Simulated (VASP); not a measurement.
VASP runs on SrF2 (space group Fm-3m) share one base input (PBE GGA, plane waves, VASP's PBE PAW potentials (set 64)) and change the settings named in each case.

**POSCAR**
```
SrF2
5.8640940
  0.0000000000   0.5000000000   0.5000000000
  0.5000000000   0.0000000000   0.5000000000
  0.5000000000   0.5000000000   0.0000000000
Sr F
1 2
Direct
  0.0000000000   0.0000000000   0.0000000000
  0.7500000000   0.7500000000   0.7500000000
  0.2500000000   0.2500000000   0.2500000000
```

### INCAR
```
# general
SYSTEM  = SrF2
PREC    = Accurate
ENCUT   = 400   # plane-wave cut-off (eV)
LREAL   = F   # projection in real space or not
LASPH   = T

# electronic loop
EDIFF   = 1E-6   # SCF stop (eV)
NELM    = 100   # most electronic steps
ALGO    = Normal
LMAXMIX = 4   # l cut-off of mixed one-centre charges

# smearing
ISMEAR  = 0   # Gaussian
SIGMA   = 0.05   # width (eV)

# functional
GGA     = PE   # PBE

# ions
ISIF    = 2   # forces and stress, cell fixed

# output
LWAVE   = F
LCHARG  = F
```

### KPOINTS
```
Automatic mesh
0
gamma
 8 8 8
0.5 0.5 0.5
```

POTCAR, in this order: Sr_sv F (PBE.64 set). Program: vasp_std.

```csv
change,E(σ→0) (eV/atom),pressure (GPa),gap on the mesh (eV)
base run,-5.7024,-7.12,6.88
ENCUT = 160,-4.2355,-360.06,6.98
ENCUT = 200,-5.4463,-221.33,7.34
ENCUT = 240,-5.8624,-128.15,7.16
ENCUT = 280,-5.7534,-70.18,6.97
ENCUT = 320,-5.7653,-35.92,6.98
ENCUT = 360,-5.7173,?,?
ENCUT = 460,-5.6932,-1.25,6.86
ENCUT = 520,-5.6908,0.02,6.86
ENCUT = 600,-5.6920,-0.07,6.86
ENCUT = 700,-5.6938,-0.12,6.87
ENCUT = 800,-5.6943,0.09,6.87
```

Task: What belongs in the gaps?

Result: 
- ENCUT = 360, pressure (GPa): -16.79
- ENCUT = 360, gap on the mesh (eV): 6.92

Energies of different potentials or functionals have different zeros.  The base run's pressure lies -7.21 GPa from that at 800 eV (Pulay error).

Left out are runs that ran out of time, are held back, or changed the cell or the kind of run, fixed moments of cells without a moment, rows past the twelfth, gaps on odd meshes, pressures of charged cells and columns that move by less than the noise.

The structure comes from a computed database's SrF2 entry; how it stands against other phases isn't given here. The cell was not relaxed at this level, its lattice was scaled by up to 2.5 %.
